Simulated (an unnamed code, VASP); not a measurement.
## Ru ((10-11) twin boundary in hcp Ru): VASP beside the unnamed code

One calculation is typed for both programs; each brings its own data sets. How far apart do they land? Of the first pair: The structure shown is the start of the unnamed-code relaxation below; VASP solves that cell, so the two are compared at the walk's first step.

Method: plane waves, with VASP 6.6.1 beside it; PBE, in the unnamed code.

## (1) Set-up

The cell holds 40 atoms: 40 Ru. Cell: a = 5.068 Å, b = 5.430 Å, c = 21.259 Å, α = 90.0°, β = 90.0°, γ = 74.5°. It derives from Ru. Two grains of Ru, one the mirror image of the other in the boundary plane, two boundaries a cell; of 2 trial joints (lateral shifts, openings, close atoms taken out) the lowest after a short relaxation with the MACE-MP-0b2 potential was kept (shift [0.5, 0.0] of the surface cell, opening 0.94 A, one of each pair under 1.88 A removed), then its atoms and the cell's length along the normal were relaxed with that potential. Lattice constants are starting values near those of PBE. The structure's axis is c.

## (2) the unnamed code: relaxation, PBE

The unnamed code runs on its default PAW (the set named soft_2) files.

The two programs are compared at the cell with which this relaxation starts, whose forces are those of its first step.

input.yaml

```yaml
crystal:
  lattice:
    - [5.06849, 0.0, 0.0]
    - [1.45432, 5.23162, 0.0]
    - [0.0, 0.0, 21.25866]
  atoms:
    - { symbol: Ru, position: [0.21161, 0.20597, 0.9919] }
    - { symbol: Ru, position: [0.92681, 0.01749, 0.0758] }
    - { symbol: Ru, position: [0.47078, 0.37203, 0.08491] }
    - { symbol: Ru, position: [0.16067, 0.20701, 0.17034] }
    - { symbol: Ru, position: [0.69483, 0.07594, 0.18801] }
    - { symbol: Ru, position: [0.38933, 0.40302, 0.26896] }
    - { symbol: Ru, position: [0.92349, 0.27195, 0.28663] }
    - { symbol: Ru, position: [0.6134, 0.10692, 0.37206] }
    - { symbol: Ru, position: [0.15737, 0.46145, 0.38116] }
    - { symbol: Ru, position: [0.87258, 0.27297, 0.46507] }
    - { symbol: Ru, position: [0.71161, 0.20599, 0.96507] }
    - { symbol: Ru, position: [0.42681, 0.0175, 0.88116] }
    - { symbol: Ru, position: [0.97078, 0.37203, 0.87206] }
    - { symbol: Ru, position: [0.66067, 0.20701, 0.78663] }
    - { symbol: Ru, position: [0.19483, 0.07594, 0.76896] }
    - { symbol: Ru, position: [0.88933, 0.40302, 0.68801] }
    - { symbol: Ru, position: [0.42349, 0.27195, 0.67034] }
    - { symbol: Ru, position: [0.1134, 0.10692, 0.58491] }
    - { symbol: Ru, position: [0.65737, 0.46146, 0.57581] }
    - { symbol: Ru, position: [0.37257, 0.27299, 0.4919] }
    - { symbol: Ru, position: [0.21163, 0.70596, 0.9919] }
    - { symbol: Ru, position: [0.92681, 0.5175, 0.07581] }
    - { symbol: Ru, position: [0.47078, 0.87203, 0.08491] }
    - { symbol: Ru, position: [0.16067, 0.70701, 0.17034] }
    - { symbol: Ru, position: [0.69483, 0.57594, 0.18801] }
    - { symbol: Ru, position: [0.38933, 0.90302, 0.26896] }
    - { symbol: Ru, position: [0.92349, 0.77195, 0.28663] }
    - { symbol: Ru, position: [0.6134, 0.60692, 0.37206] }
    - { symbol: Ru, position: [0.15737, 0.96145, 0.38116] }
    - { symbol: Ru, position: [0.87259, 0.77297, 0.46507] }
    - { symbol: Ru, position: [0.71162, 0.70599, 0.96507] }
    - { symbol: Ru, position: [0.42681, 0.5175, 0.88116] }
    - { symbol: Ru, position: [0.97078, 0.87203, 0.87206] }
    - { symbol: Ru, position: [0.66067, 0.70701, 0.78663] }
    - { symbol: Ru, position: [0.19483, 0.57594, 0.76896] }
    - { symbol: Ru, position: [0.88933, 0.90302, 0.68801] }
    - { symbol: Ru, position: [0.42349, 0.77195, 0.67034] }
    - { symbol: Ru, position: [0.1134, 0.60692, 0.58491] }
    - { symbol: Ru, position: [0.65737, 0.96146, 0.57581] }
    - { symbol: Ru, position: [0.37258, 0.77299, 0.4919] }
kpoints:
  mp_grid: { grid: [5, 5, 1] }
hamiltonian:
  xc: pbe
scf:
  occupations: { method: fermi_dirac, width: 0.1 }
output:
  forces: true
relax:
  f_tol: 0.05
  max_steps: 120
```

Started as:

```sh
dft run input.yaml --threads 6 --pin off --max-ram 76800MiB --backend cuda --events-out ev --progress --plain --runs-dir out
```

Numbers of over 12 decimals in the logs are rounded to 6 here.

The program printed:

```text
Warning: at least one further symmetry operation maps every atom of the structure, as the run holds it, onto an atom to within 2.24e-5 (fractional), and is not used: no operation is sought that the atoms, as the run holds them, miss by more than 2.00e-5, twice crystal.symmetry.tolerance (1.0e-5). The run uses 1 unitary operations. The run imposes no operation that its atoms and lattice do not hold. Figures that only  [...]
Engine: dft, x86_64-unknown-linux-gnu
Pseudopotentials: kind: paw
Pseudopotential: Ru, paw, valence charge 16, recommended cutoff 420 eV (normal), Ru.paw
Functional definition: PBE
  parameter kappa = 0.804
  parameter beta = 0.066725
  exchange = pbe_x(kappa = kappa, mu = beta*pi^2/3)
  correlation = pbe_c(beta = beta)
concurrent solve slots: 5 of 6 are kept, ahead of what memory takes: no pass of the eigensolver takes more rounds on 5
device memory: the entry about to start is reckoned to put 13.8 GiB on a device that reports 70.0 GiB free
GPU FFT provider: cuFFT
GPU libraries: cuBLAS 13.8.2, cuFFT 12.4.0, cuSOLVER 12.3.4
Crystal: 40 atoms, lattice volume = 563.703 Å³
Basis set: ecut = 420 eV, 11021 PW (Γ), exchange–correlation on 72×80×288 points (8 copies of the dense FFT grid, shifted against one another)
Bands: 384, of which v1, the nominal top of the filled ones, is band 320 counted from 1 (319 counted from 0)
Symmetry: 1 space group operations
Space group: P1 (ITA 1), of the structure as read, at distance tolerance 8.3e-5 Å
k-points: 13 of 25 (time reversal used)
Non-local potential: Ru, projectors of the file, l = 0: 3, l = 1: 2, l = 2: 2, l = 3: 1
PAW form: soft (Blöchl's): semilocal exchange-correlation on the pseudo side does not see the compensation charge
PAW one-centre angular grid: Ru, 590 points (default); XC on 64 Gauss nodes
Initial density: superposition of atomic densities (neutral atoms: chi_scale 0, normalization atom), corrected by the library's trained network
Initial wavefunctions: pseudopotential atomic-orbital guess
GPU buffer pool allocated for 207360 grid points (all kernels)
GPU transforms: local potential and band sums: pruned to the plane-wave sphere, on 36×40×144
Functional: x = pbe(κ = 0.804, μ = 0.219515), c = pbe(β = 0.066725)
SCF iter   1: F=—  HF=-235143.473237 eV  |F-HF|=—  |Δ(HF+E_count)|=         —  Δρ=7.96e-3  dr2=1.67e-1  ethr=1.77e-3  ⟨swp⟩=5.0  Hψ=14933  notcnv=0  defer=5
preconditioner: auto → Kerker (q_TF=auto, 2.787 Å⁻¹)  [metal: Δε(μ)=0.004 eV  Ē_g=4.591 eV  σ=0.100 eV  W_gap=0.01  n_scr=206 (ndim 8)  ℏωp=28.0 eV  f_vac=0.000  D(μ)=40.00/eV (n_scr^D=424)]
SCF iter   2: F=—  HF=-235143.527510 eV  |F-HF|=—  |Δ(HF+E_count)|=   5.43e-2  Δρ=4.47e-3  dr2=4.98e-2  ethr=2.61e-5  ⟨swp⟩=2.0  Hψ=9405  notcnv=0  defer=25
SCF iter   3: F=—  HF=-235143.548848 eV  |F-HF|=—  |Δ(HF+E_count)|=   2.13e-2  Δρ=4.79e-4  dr2=8.79e-4  ethr=7.78e-6  ⟨swp⟩=2.9  Hψ=7045  notcnv=0  defer=25
SCF iter   4: F=—  HF=-235143.548949 eV  |F-HF|=—  |Δ(HF+E_count)|=   1.01e-4  Δρ=9.75e-5  dr2=6.52e-5  ethr=1.37e-7  ⟨swp⟩=2.2  Hψ=8566  notcnv=0  defer=25
iter 5 did not close the SCF: its close was put off for the readings that it lacked (scf_convergence_deferred on its scf_iter line)
SCF iter   5: F=-235143.548944 eV  HF=-235143.548947 eV  |F-HF|=3.04e-6  |Δ(HF+E_count)|=   1.95e-6  Δρ=2.79e-5  dr2=5.53e-6  ethr=1.02e-8  ⟨swp⟩=1.2  Hψ=5439  notcnv=0  defer=25
SCF iter   6: F=-235143.548947 eV  HF=-235143.548947 eV  |F-HF|=2.01e-8  |Δ(HF+E_count)|=   1.44e-7  Δρ=5.44e-6  dr2=1.10e-7  ethr=8.64e-10  ⟨swp⟩=1.0  Hψ=12016  notcnv=0
SCF 1 converged in 6 iterations: F = -235143.548947 eV  dr2 = 1.10e-7
  greatest PAW one-centre occupation: 0.998 electrons in one spin orbital (limit 2), on the Ru atom at site 20 (counted from 0), in its partial waves of l = 0
relax step   1: F+E_penalty+E_count = -235143.54894653 eV  Δ(F+E_penalty+E_count) = +0.000e0 eV  max|allowed force component| = 4.957e-1 eV/Å  Δτ_max = 0.0000 Å  (6 SCF iters, dr2 threshold 6.25e-5 eV, accepted)
[...]
relax step   5: F+E_penalty+E_count = -235145.74320433 eV  Δ(F+E_penalty+E_count) = -5.012e-1 eV  max|allowed force component| = 1.059e-1 eV/Å  Δτ_max = 0.1289 Å  (6 SCF iters, dr2 threshold 1.00e-4 eV, accepted)
[...]
relax step   6: F+E_penalty+E_count = -235145.75528345 eV  Δ(F+E_penalty+E_count) = -1.208e-2 eV  max|allowed force component| = 2.119e-2 eV/Å  Δτ_max = 0.0180 Å  (6 SCF iters, accepted)
SCF converged after 6 iterations
Free energy (F): -235145.755283 eV
Harris-Foulkes:  -235145.755284 eV  (|F-HF|=5.54e-8)
Internal energy: -235144.457973 eV  (E = F + TS)
E sigma→0 (E₀):  -235145.106628 eV
Entropy (-TS):   -1.297310 eV (-32.433 meV/atom)
Fermi energy:    22.484864 eV
--- Per-component energies (eV) ---
  E_band       = -2726.287331
  E_kinetic    = 20527.008805
  E_local      = -52065.089861  (includes V_loc(G=0)·N_el)
  E_nonlocal   = 13719.322668
  E_hartree    = 16752.153084
  E_xc         = -7607.647166
  E_vxc        = -9549.683409  (∫ρ·V_xc dr)
  E_paw        = -138426.185092  (= ΣΔE_a)
  E_vpaw       = -8862.146110  (= ΣTr[D̂ρ^β])
  E_aug_tail   = -0.007387  (compensation charges beyond the density's cutoff)
  E_ewald      = -88044.013025
  E_smearing   = -1.297310  (= −TS)
  E_closure    = -0.000000  (closes the sum)
  Σ components = -235145.755283   (vs F -235145.755283, Δ=0.00e0)
--- Forces (eV/Å), atoms counted from 1 ---
  atom   1  Ru     0.01548572    -0.00973435     0.01050540
  atom   2  Ru    -0.00225654    -0.00462347     0.01907822
  atom   3  Ru    -0.00185306     0.00219678     0.01083251
  atom   4  Ru     0.00242935    -0.01047382    -0.00662830
  atom   5  Ru    -0.00226920     0.00995661    -0.02117034
  atom   6  Ru    -0.01062634     0.00962654    -0.00619603
  atom   7  Ru     0.01289358    -0.00615917     0.00239306
  atom   8  Ru     0.00358097    -0.00148118    -0.00309064
  atom   9  Ru    -0.00870961     0.00331965    -0.00028081
  atom  10  Ru     0.01336680    -0.00516857    -0.00549597
  atom  11  Ru    -0.01335156     0.00516649    -0.00567905
  atom  12  Ru     0.00838624    -0.00391380    -0.00020327
  atom  13  Ru    -0.00372832     0.00148696    -0.00315084
  atom  14  Ru    -0.01286590     0.00608369     0.00245826
  atom  15  Ru     0.01049089    -0.00985726    -0.00607943
  atom  16  Ru     0.00228324    -0.00988202    -0.02112739
  atom  17  Ru    -0.00248346     0.01050259    -0.00663683
  atom  18  Ru     0.00188317    -0.00223904     0.01079292
  atom  19  Ru     0.00209294     0.00463390     0.01905970
  atom  20  Ru    -0.01529908     0.00997727     0.01054934
  atom  21  Ru     0.01533236    -0.01010500     0.01047451
  atom  22  Ru    -0.00212133    -0.00468828     0.01907939
  atom  23  Ru    -0.00186906     0.00228270     0.01091433
  atom  24  Ru     0.00241654    -0.01053700    -0.00655694
[...]
atom  33  Ru    -0.00359824     0.00140875    -0.00306104
  atom  34  Ru    -0.01287334     0.00617014     0.00249922
  atom  35  Ru     0.01057254    -0.00968393    -0.00600930
  atom  36  Ru     0.00225006    -0.00987223    -0.02116048
  atom  37  Ru    -0.00247416     0.01052161    -0.00657250
  atom  38  Ru     0.00186925    -0.00224403     0.01073516
  atom  39  Ru     0.00222477     0.00466605     0.01903534
  atom  40  Ru    -0.01526514     0.00996188     0.01054063
  max |Σ_I F_I| component: 6.13e-6 eV/Å
--- Relaxed structure (6 steps of the walk, 6 accepted, 0 SCFs on fresh bases) ---
  F+E_penalty+E_count = -235145.75528345 eV   max|allowed force component| = 2.119e-2 eV/Å
  atoms:
    - { symbol: Ru, position: [0.212585, 0.134777, 0.988917] }
    - { symbol: Ru, position: [0.905922, -0.038827, 0.070918] }
    - { symbol: Ru, position: [0.444404, 0.326450, 0.086556] }
    - { symbol: Ru, position: [0.139717, 0.152849, 0.170394] }
    - { symbol: Ru, position: [0.678256, 0.017930, 0.186052] }
    - { symbol: Ru, position: [0.371393, 0.344356, 0.268022] }
    - { symbol: Ru, position: [0.902606, 0.211923, 0.287295] }
    - { symbol: Ru, position: [0.609111, 0.035548, 0.378524] }
    - { symbol: Ru, position: [0.148517, 0.400425, 0.378480] }
    - { symbol: Ru, position: [0.902754, 0.211766, 0.469692] }
    - { symbol: Ru, position: [0.681419, 0.267190, 0.969693] }
    - { symbol: Ru, position: [0.435662, 0.078540, 0.878480] }
    - { symbol: Ru, position: [0.975062, 0.443409, 0.878525] }
    - { symbol: Ru, position: [0.681572, 0.267035, 0.787294] }
    - { symbol: Ru, position: [0.212785, 0.134603, 0.768021] }
    - { symbol: Ru, position: [0.905920, 0.461024, 0.686051] }
    - { symbol: Ru, position: [0.444461, 0.326105, 0.670394] }
    - { symbol: Ru, position: [0.139771, 0.152505, 0.586556] }
    - { symbol: Ru, position: [0.678255, 0.517782, 0.570917] }
    - { symbol: Ru, position: [0.371588, 0.344175, 0.488917] }
    - { symbol: Ru, position: [0.212585, 0.634781, 0.988917] }
    - { symbol: Ru, position: [0.905921, 0.461174, 0.070917] }
    - { symbol: Ru, position: [0.444405, 0.826449, 0.086556] }
    - { symbol: Ru, position: [0.139717, 0.652850, 0.170394] }
[...]
- { symbol: Ru, position: [0.975065, 0.943411, 0.878524] }
    - { symbol: Ru, position: [0.681570, 0.767034, 0.787294] }
    - { symbol: Ru, position: [0.212783, 0.634600, 0.768020] }
    - { symbol: Ru, position: [0.905921, 0.961024, 0.686051] }
    - { symbol: Ru, position: [0.444461, 0.826105, 0.670394] }
    - { symbol: Ru, position: [0.139771, 0.652506, 0.586556] }
    - { symbol: Ru, position: [0.678253, 1.017781, 0.570917] }
    - { symbol: Ru, position: [0.371587, 0.844176, 0.488917] }
```

Elapsed: 11 s, on 1 × NVIDIA H100 80GB HBM3 with 6 threads of AMD EPYC 7R13 (Zen 3), shared host; peak memory 1.3 GiB.

## (3) VASP: single point, PBE, start cell, pair 1

The same cell, functional, mesh and smearing now go to VASP, with its own data sets.

Lines of VASP's logs that name or quote its potential files are left out.

INCAR

```
SYSTEM = Ru
PREC = Accurate
ENCUT = 400
EDIFF = 1E-06
NELM = 120
ISMEAR = -1
SIGMA = 0.1
LREAL = Auto
ALGO = Normal
GGA = PE
NBANDS = 324
LASPH = .TRUE.
LORBIT = 11
LWAVE = .FALSE.
LCHARG = .FALSE.
ISIF = 2
GGA_COMPAT = .FALSE.
KPAR = 4
```

POSCAR

```
Ru
1.0
    5.0684900000      0.0000000000      0.0000000000
    1.4543200000      5.2316200000      0.0000000000
    0.0000000000      0.0000000000     21.2586600000
Ru
40
Direct
    0.2116157095      0.2059796965      0.9919011829
    0.9268157374      0.0175055719      0.0758088704
    0.4707874961      0.3720300786      0.0849122193
    0.1606849388      0.2070142709      0.1703409340
    0.6948464598      0.0759411043      0.1880113799
    0.3893468560      0.4030195236      0.2689619195
    0.9235083771      0.2719463570      0.2866323654
    0.6134058198      0.1069305492      0.3720610801
    0.1573775785      0.4614550560      0.3811644290
    0.8725776064      0.2729809313      0.4650721165
    0.7116157096      0.2059796965      0.9650721165
    0.4268157374      0.0175055719      0.8811644290
    0.9707874961      0.3720300786      0.8720610801
    0.6606849388      0.2070142709      0.7866323654
    0.1948464598      0.0759411043      0.7689619195
    0.8893468560      0.4030195236      0.6880113799
    0.4235083771      0.2719463570      0.6703409340
    0.1134058198      0.1069305492      0.5849122193
    0.6573775785      0.4614550560      0.5758088704
    0.3725776063      0.2729809313      0.4919011829
    0.2116157095      0.7059796965      0.9919011829
    0.9268157374      0.5175055719      0.0758088704
    0.4707874961      0.8720300786      0.0849122193
    0.1606849388      0.7070142709      0.1703409340
    0.6948464598      0.5759411043      0.1880113799
    0.3893468560      0.9030195236      0.2689619195
    0.9235083771      0.7719463570      0.2866323654
    0.6134058198      0.6069305492      0.3720610801
    0.1573775785      0.9614550560      0.3811644290
    0.8725776064      0.7729809313      0.4650721165
    0.7116157096      0.7059796965      0.9650721165
    0.4268157374      0.5175055719      0.8811644290
    0.9707874961      0.8720300786      0.8720610801
    0.6606849388      0.7070142709      0.7866323654
    0.1948464598      0.5759411043      0.7689619195
    0.8893468560      0.9030195236      0.6880113799
    0.4235083771      0.7719463570      0.6703409340
    0.1134058198      0.6069305492      0.5849122193
    0.6573775785      0.9614550560      0.5758088704
    0.3725776063      0.7729809313      0.4919011829
```

KPOINTS

```
Automatic mesh
0
Gamma
5 5 1
0 0 0
```

Potentials, in the order of the species: Ru_pv (PBE family, release 64).

Started as:

```sh
mpirun -np 4 vasp_std
```

The program printed:

```text
[banner, memory and clock lines left out]
running    4 mpi-ranks, on    1 nodes
[...]
LDA part: xc-table for (Slater+PW92), standard interpolation
 POSCAR, INCAR and KPOINTS ok, starting setup
[...]
entering main loop
       N       E                     dE             d eps       ncg     rms          rms(c)
DAV:   1     0.675142291169E+04    0.67514E+04   -0.29069E+05  8720   0.159E+03
DAV:   2    -0.250287887793E+02   -0.67765E+04   -0.66029E+04  8604   0.554E+02
DAV:   3    -0.367436537660E+03   -0.34241E+03   -0.32023E+03 11324   0.113E+02
DAV:   4    -0.390876058090E+03   -0.23440E+02   -0.22635E+02 10616   0.211E+01
[...]
DAV:  17    -0.365367319719E+03   -0.16348E-05   -0.12901E-06  5768   0.447E-03    0.316E-03
DAV:  18    -0.365367317817E+03    0.19019E-05   -0.46010E-07  5208   0.149E-03    0.834E-04
DAV:  19    -0.365367317964E+03   -0.14677E-06   -0.16160E-07  5088   0.796E-04
   1 F= -.36536732E+03 E0= -.36470973E+03  d E =-.131517E+01
```

OUTCAR, selected parts (step 3):

```text
  Total       -3.0684616     -8.5544145    -31.0785218     -0.2095779      0.0000000      0.0000000
  in kB       -8.7212874    -24.3136523    -88.3324478     -0.5956697      0.0000000      0.0000000
  external PRESSURE =     -40.4557958 kB  Pullay stress =       0.0000000 kB

 POSITION                                       TOTAL-FORCE (eV/Angst)
 -----------------------------------------------------------------------------------
      1.37213      1.07761     21.08649        -0.019852     -0.273493      0.272270
      4.72302      0.09158      1.61160         0.244507     -0.070222     -0.280537
      2.92723      1.94632      1.80512        -0.326506      0.497392     -0.129492
      1.11549      1.08302      3.62122        -0.083267     -0.002302      0.004692
      3.63226      0.39730      3.99687         0.237523     -0.108867     -0.052729
      2.55952      2.10845      5.71777        -0.237523      0.108867      0.052729
      5.07629      1.42272      6.09342         0.083267      0.002302     -0.004692
      3.26455      0.55942      7.90952         0.326506     -0.497392      0.129492
      1.46877      2.41416      8.10305        -0.244507      0.070222      0.280537
      4.81965      1.42813      9.88681         0.019852      0.273493     -0.272270
      3.90638      1.07761     20.51614        -0.019852     -0.273493     -0.272270
      2.18877      0.09158     18.73238         0.244507     -0.070222      0.280537
      5.46148      1.94632     18.53885        -0.326506      0.497392      0.129492
      3.64974      1.08302     16.72275        -0.083267     -0.002302     -0.004692
[...]
-----------------------------------------------------------------------------------
    total drift:                                0.000034     -0.000720     -0.000016

  FREE ENERGIE OF THE ION-ELECTRON SYSTEM (eV)
  ---------------------------------------------------
  free  energy   TOTEN  =      -365.3673179635 eV

  energy  without entropy=     -364.0521439248  energy(sigma->0) =     -364.70973094

[... 2 further parts left out ...]
[key lines of the parts left out:]
E-fermi :  12.1979
```

The run ends at a pressure of -4.05 GPa, with forces up to 0.61 eV/Å.

## (4) Side by side

Known differences besides the potentials themselves: the data sets hold 640 valence electrons in the unnamed code (on its default PAW (the set named soft_2) files) and 560 in VASP; the cutoff is 420 eV in the unnamed code and 400 eV in VASP (PREC = Accurate, projectors in real space). Total energies have different zeros and are not compared.

Forces on 10 of the 40 atoms, those with the largest forces and the largest differences (eV/Å; atoms numbered as in POSCAR):

| atom | unnamed code x, y, z | VASP x, y, z |
| --- | --- | --- |
| Ru2 | 0.243, -0.067, -0.279 | 0.245, -0.070, -0.281 |
| Ru3 | -0.324, 0.495, -0.130 | -0.327, 0.497, -0.129 |
| Ru8 | 0.324, -0.495, 0.130 | 0.327, -0.497, 0.129 |
| Ru13 | -0.324, 0.496, 0.130 | -0.327, 0.497, 0.129 |
| Ru18 | 0.324, -0.495, -0.130 | 0.327, -0.497, -0.129 |
| Ru19 | -0.243, 0.067, -0.282 | -0.245, 0.070, -0.281 |
| Ru23 | -0.325, 0.495, -0.130 | -0.327, 0.497, -0.129 |
| Ru28 | 0.324, -0.495, 0.130 | 0.327, -0.497, 0.129 |
| Ru38 | 0.324, -0.495, -0.130 | 0.327, -0.497, -0.129 |
| Ru39 | -0.243, 0.067, -0.282 | -0.245, 0.070, -0.281 |

The forces differ by 1.5 meV/Å r.m.s., which is 0.7 % of the r.m.s. force of 0.222 eV/Å (both taken over all components).

## (5) the unnamed code: relaxation, PBE

This run makes the geometry at which the two programs are then compared.

The structure compared here is the end of the unnamed-code relaxation.

This is the run of step 2 again, met here at its other cell.

(Continued in part 2 of 2.)

[Lines on the potential files, build, host, timing and source positions are cut from VASP's logs without a mark.]

[Logs are printed without paths, hosts, clocks, repeated set-up lines and the standing remarks that a program may print on its own settings, such as how far it seeks lower states.]

[Hosts, paths, dates, database ids (printed as entryN), source tags and the programs' standing remarks are cut or masked in the printed files.]

[VASP runs that did not converge can be left out without a line of their own.]
